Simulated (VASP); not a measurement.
All values below come from PBE GGA, VASP's PBE PAW potentials (set 64) (plane waves; VASP).

Input for VASP

File KPOINTS:
```
kpoints
0
gamma
7 7 7
0 0 0
```

### INCAR
```
! general
SYSTEM =Ag2O
PREC   =Accurate
ENCUT  =520
LREAL  =.FALSE.
LASPH  =.TRUE.

! electronic loop
EDIFF  =1E-7
NELM   =100
ALGO   =Normal
LMAXMIX=4

! smearing
ISMEAR =-5

! functional
GGA    =PE

! ions
ISIF   =2

! output
LWAVE  =.FALSE.
LCHARG =.TRUE.
LORBIT =11
NEDOS  =601

! other
LEFG   =.TRUE.
```

POSCAR:
```
Ag2O
1
    4.8110627671     0.0000000000     0.0000000000
    0.0000000000     4.8110627671     0.0000000000
    0.0000000000     0.0000000000     4.8110627671
Ag O
4 2
Direct
  0.7500000000   0.2500000000   0.7500000000
  0.2500000000   0.7500000000   0.7500000000
  0.7500000000   0.7500000000   0.2500000000
  0.2500000000   0.2500000000   0.2500000000
  0.0000000000   0.0000000000   0.0000000000
  0.5000000000   0.5000000000   0.5000000000
```

POTCAR, in this order: Ag O (PBE.64 set). Program: vasp_std.

What VASP printed:

File OUTCAR:
```
 ion  position               nearest neighbor table
   1  0.750  0.250  0.750-   5 2.08   6 2.08   4 3.40   2 3.40   3 3.40   3 3.40   4 3.40   2 3.40
                             3 3.40   3 3.40   2 3.40   4 3.40   4 3.40   2 3.40
   2  0.250  0.750  0.750-   5 2.08   6 2.08   4 3.40   1 3.40   3 3.40   3 3.40   4 3.40   1 3.40
                             4 3.40   4 3.40   1 3.40   3 3.40   3 3.40   1 3.40
   3  0.750  0.750  0.250-   5 2.08   6 2.08   4 3.40   1 3.40   2 3.40   1 3.40   2 3.40   1 3.40
                             4 3.40   1 3.40   2 3.40   4 3.40   2 3.40   4 3.40
   4  0.250  0.250  0.250-   5 2.08   6 2.08   3 3.40   1 3.40   2 3.40   1 3.40   2 3.40   2 3.40
                             3 3.40   2 3.40   1 3.40   3 3.40   1 3.40   3 3.40
   5  0.000  0.000  0.000-   1 2.08   2 2.08   3 2.08   4 2.08
   6  0.500  0.500  0.500-   1 2.08   2 2.08   3 2.08   4 2.08
  LATTYP: Found a simple cubic cell.
 ALAT       =     4.8110627671
 Subroutine PRICEL returns:
 Original cell was already a primitive cell.
 Subroutine GETGRP returns: Found 48 space group operations
The static configuration has the point symmetry T_d .
 The point group associated with its full space group is O_h .
The dynamic configuration has the point symmetry T_d .
 Subroutine INISYM returns: Found 48 space group operations
 Subroutine IBZKPT returns following result:
 Found     20 irreducible k-points:

 Following reciprocal coordinates:
            Coordinates               Weight
  0.000000  0.000000  0.000000      1.000000
  0.142857  0.000000  0.000000      6.000000
  0.285714  0.000000  0.000000      6.000000
  0.428571  0.000000  0.000000      6.000000
  0.142857  0.142857  0.000000     12.000000
  0.285714  0.142857  0.000000     24.000000
  0.428571  0.142857  0.000000     24.000000
  0.285714  0.285714  0.000000     12.000000
  0.428571  0.285714  0.000000     24.000000
  0.428571  0.428571  0.000000     12.000000
  0.142857  0.142857  0.142857      8.000000
  0.285714  0.142857  0.142857     24.000000
  0.428571  0.142857  0.142857     24.000000
  0.285714  0.285714  0.142857     24.000000
  0.428571  0.285714  0.142857     48.000000
...
```

### OSZICAR
```
       N       E                     dE             d eps       ncg     rms          rms(c)
DAV:   1     0.384503042305E+03    0.38450E+03   -0.28823E+04  1320   0.162E+03
DAV:   2    -0.111897540552E+01   -0.38562E+03   -0.37446E+03  1426   0.358E+02
DAV:   3    -0.251924774460E+02   -0.24074E+02   -0.23738E+02  1515   0.859E+01
DAV:   4    -0.255452783763E+02   -0.35280E+00   -0.35233E+00  1418   0.112E+01
DAV:   5    -0.255488709256E+02   -0.35925E-02   -0.35900E-02  1544   0.110E+00    0.197E+01
DAV:   6    -0.218265315331E+02    0.37223E+01   -0.25694E+01  1654   0.363E+01    0.117E+01
DAV:   7    -0.214831298294E+02    0.34340E+00   -0.25089E+00  1493   0.128E+01    0.830E+00
DAV:   8    -0.215698139356E+02   -0.86684E-01   -0.14275E+00  1414   0.656E+00    0.377E+00
DAV:   9    -0.214616368074E+02    0.10818E+00   -0.34226E-01  1564   0.359E+00    0.760E-01
DAV:  10    -0.214609493570E+02    0.68745E-03   -0.26212E-02  1341   0.950E-01    0.250E-01
DAV:  11    -0.214608715977E+02    0.77759E-04   -0.73735E-04  1596   0.156E-01    0.151E-01
DAV:  12    -0.214608697822E+02    0.18155E-05   -0.18087E-04  1360   0.952E-02    0.292E-02
DAV:  13    -0.214608561390E+02    0.13643E-04   -0.74846E-05  1924   0.638E-02    0.111E-02
DAV:  14    -0.214608566845E+02   -0.54554E-06   -0.72133E-06  1345   0.167E-02    0.825E-03
DAV:  15    -0.214608563800E+02    0.30452E-06   -0.22604E-06  1429   0.858E-03    0.113E-03
DAV:  16    -0.214608562759E+02    0.10415E-06   -0.13336E-07   805   0.317E-03    0.121E-03
DAV:  17    -0.214608563462E+02   -0.70332E-07   -0.20995E-08   719   0.109E-03
   1 F= -.21460856E+02 E0= -.21460856E+02  d E =0.000000E+00
```

### OUTCAR
```
------------------------ aborting loop because EDIFF is reached ----------------------------------------
  FORCE on cell =-STRESS in cart. coord.  units (eV):
  Direction    XX          YY          ZZ          XY          YZ          ZX
  --------------------------------------------------------------------------------------
  Total       -0.0294912     -0.0294912     -0.0294912     -0.0000000      0.0000000      0.0000000
  in kB       -0.4243062     -0.4243062     -0.4243062     -0.0000000      0.0000000      0.0000000
  external PRESSURE =      -0.4243062 kB  Pullay stress =       0.0000000 kB
  volume of cell :      111.36
      direct lattice vectors                 reciprocal lattice vectors
     4.811062767  0.000000000  0.000000000     0.207854283  0.000000000  0.000000000
     0.000000000  4.811062767  0.000000000     0.000000000  0.207854283  0.000000000
     0.000000000  0.000000000  4.811062767     0.000000000  0.000000000  0.207854283
  FREE ENERGIE OF THE ION-ELECTRON SYSTEM (eV)
  ---------------------------------------------------
  free  energy   TOTEN  =       -21.4608563462 eV

  energy  without entropy=      -21.4608563462  energy(sigma->0) =      -21.46085635

 total charge

# of ion       s       p       d       tot
------------------------------------------
    1        0.379   0.221   9.193   9.792
    2        0.379   0.221   9.193   9.792
    3        0.379   0.221   9.193   9.792
    4        0.379   0.221   9.193   9.792
    5        1.548   3.380   0.000   4.929
    6        1.548   3.380   0.000   4.929
--------------------------------------------------
tot          4.611   7.644  36.771  49.026
```
(Selected blocks of OUTCAR.)

For a metal the tetrahedron method with Blöchl corrections gives inexact stress and forces.

The compound is Ag2O in the cuprite structure. It was relaxed first, which changed the volume by +5 %.
